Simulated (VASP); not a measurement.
A convergence study with VASP on Al (fcc): one setting is varied, all else stays as given below, so the limit is that of these other settings.

```xyz
1
Lattice="0.0000 2.0250 2.0250 2.0250 0.0000 2.0250 2.0250 2.0250 0.0000" Properties=species:S:1:pos:R:3 pbc="T T T"
Al     0.0000     0.0000     0.0000
```

Level of theory: PBE GGA, VASP's PBE PAW potentials (set 64) (plane waves; VASP). The tightest run used: 550 eV cut-off, 25×25×25 Γ-centred mesh, tetrahedra with Blöchl corrections, potentials Al.

| setting | E (eV/atom) | pressure (GPa) | irreducible k-points |
|---|---|---|---|
| 3×3×3 mesh | -3.9292 | -2.85 | 4 |
| 4×4×4 mesh | -3.7925 | -0.92 | 8 |
| 5×5×5 mesh | -3.7002 | -1.23 | 10 |
| 6×6×6 mesh | -3.7794 | -1.12 | 16 |
| 7×7×7 mesh | -3.7651 | -1.17 | 20 |
| 8×8×8 mesh | -3.7592 | -1.24 | 29 |
| 9×9×9 mesh | -3.7272 | -1.61 | 35 |
| 10×10×10 mesh | -3.7368 | -1.20 | 47 |
| 11×11×11 mesh | -3.7458 | -0.99 | 56 |
| 12×12×12 mesh | -3.7504 | -0.95 | 72 |
| 13×13×13 mesh | -3.7444 | -1.10 | 84 |

### Question
These are the cheaper rows. Estimate the results at 25×25×25 mesh, and how far the last row shown lies from them.

### Answer

```tsv
quantity	tightest run	last row shown is off by
E (eV/atom)	-3.7453	0.0010
pressure (GPa)	-0.75	-0.35
```

The compound is Al in the fcc structure. The cell was not relaxed at this level. In metals, the tetrahedron method with Blöchl corrections isn't variational in the occupations, so the computed pressure doesn't exactly match the slope of the energy with volume; the pressures here carry that error on top of the mesh's.
